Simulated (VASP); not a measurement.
VASP ran on this input.

### INCAR
```
# general
SYSTEM         =  PtSe2
PREC           =  Accurate
ENCUT          =  300   # plane-wave cut-off (eV)
LREAL          =  .FALSE.
LASPH          =  .TRUE.

# electronic loop
EDIFF          =  1E-6
NELM           =  100
ALGO           =  Normal
LMAXMIX        =  6

# smearing
ISMEAR         =  0
SIGMA          =  0.01   # width (eV)

# functional
GGA            =  PE
GGA_COMPAT     =  .FALSE.

# spin
MAGMOM         =  9*0.0
LSORBIT        =  .TRUE.
LNONCOLLINEAR  =  .TRUE.

# ions
ISIF           =  2   # forces and stress, cell fixed

# output
LWAVE          =  .FALSE.
LCHARG         =  .FALSE.
LORBIT         =  11
```

**POSCAR**
```
PtSe2
1
    3.7173100000     0.0000000000     0.0000000000
   -1.8586550000     3.2192850000     0.0000000000
    0.0000000000     0.0000000000     5.8200700000
Pt Se
1 2
Direct
 -0.0000420000  -0.0058080000  -0.0042630000
  0.6580120000   0.3332080000   0.7797160000
  0.3420300000   0.6726000000   0.2245480000
```

**KPOINTS**
```
Automatic mesh
0
Gamma
6 6 4
0 0 0
```

POTCAR, in this order: Pt Se (PBE.64 set). Program: vasp_ncl.

Write an equivalent input for Quantum ESPRESSO's pw.x.

One equivalent input (not run):
```
&CONTROL
  calculation = 'scf'
  pseudo_dir = './pseudo'
  outdir = './out'
  tprnfor = .true.
  tstress = .true.
/
&SYSTEM
  ibrav = 0
  nat = 3
  ntyp = 2
  ecutwfc = 86
  occupations = 'smearing'
  smearing = 'gaussian'
  degauss = 0.000735
  input_dft = 'pbe'
  noncolin = .true.
  lspinorb = .true.
/
&ELECTRONS
  conv_thr = 7.3e-08
  electron_maxstep = 100
/
ATOMIC_SPECIES
  Pt 195.084 Pt.upf
  Se 78.971 Se.upf
CELL_PARAMETERS angstrom
     3.7173100    0.0000000    0.0000000
    -1.8586550    3.2192850    0.0000000
     0.0000000    0.0000000    5.8200700
ATOMIC_POSITIONS crystal
  Pt  -0.0000420 -0.0058080 -0.0042630
  Se   0.6580120  0.3332080  0.7797160
  Se   0.3420300  0.6726000  0.2245480
K_POINTS automatic
  6 6 4 0 0 0
```
Limits of the translation: the potentials are each code's own (VASP's PAW set, PseudoDojo norm-conserving files, fully relativistic, in pw.x), so ENCUT and ecutwfc are chosen apart and not converted; conv_thr bounds pw.x's estimated SCF error, while EDIFF bounds the energy change between steps.

The structure comes from a computed database's PtSe2 entry; how it stands against other phases isn't given here. The cell was not relaxed at this level, atoms are displaced from their ideal sites. The run is one of a series of settings (GGA_COMPAT = .FALSE., LNONCOLLINEAR = .TRUE., LSORBIT = .TRUE., MAGMOM = 0.0 0.0 0.0 0.0 0.0 0.0 0.0 0.0 0.0, program vasp_ncl against the base run), some of them coarse on purpose.
